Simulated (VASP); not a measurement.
OSZICAR of a VASP run on Te2Pt (space group P-3m1):

OSZICAR:
```
       N       E                     dE             d eps       ncg     rms          rms(c)
DAV:   1     0.673226366262E+02    0.67323E+02   -0.68507E+03   550   0.782E+02
DAV:   2    -0.115619664945E+02   -0.78885E+02   -0.76938E+02   678   0.167E+02
DAV:   3    -0.138788450416E+02   -0.23169E+01   -0.23101E+01   601   0.312E+01
DAV:   4    -0.139103656337E+02   -0.31521E-01   -0.31517E-01   731   0.388E+00
DAV:   5    -0.139106517239E+02   -0.28609E-03   -0.28609E-03   622   0.280E-01    0.139E+01
DAV:   6    -0.136370050051E+02    0.27365E+00   -0.22323E+00   524   0.141E+01    0.892E+00
DAV:   7    -0.135553594989E+02    0.81646E-01   -0.55109E-01   524   0.755E+00    0.377E+00
DAV:   8    -0.135286084803E+02    0.26751E-01   -0.67943E-02   552   0.253E+00    0.846E-01
DAV:   9    -0.135273898223E+02    0.12187E-02   -0.10106E-02   566   0.895E-01    0.318E-01
DAV:  10    -0.135275072090E+02   -0.11739E-03   -0.12397E-03   601   0.276E-01    0.985E-02
DAV:  11    -0.135274932980E+02    0.13911E-04   -0.12576E-04   594   0.103E-01    0.559E-02
DAV:  12    -0.135274930724E+02    0.22562E-06   -0.11045E-05   622   0.242E-02    0.360E-02
DAV:  13    -0.135274932786E+02   -0.20620E-06   -0.51336E-06   559   0.174E-02
   1 F= -.13527493E+02 E0= -.13525691E+02  d E =-.360383E-02
```

Q: Which electronic solver shows in the log?

A: It is blocked Davidson (ALGO = Normal, or the opening steps of other solvers). The INCAR had ALGO = Normal.

Q: Can the final energy be trusted as converged?

A: The run converged. It stopped with EDIFF = 1E-6, NELM = 100 (PBE GGA, plane waves, VASP's PBE PAW potentials (set 64)).

The structure comes from a measured Te2Pt entry of the Crystallography Open Database, whose conditions weren't checked. The cell was not relaxed at this level. The k-mesh is coarse (spacing up to 0.36 per Å, 2π included), so the numbers may not be converged in it.
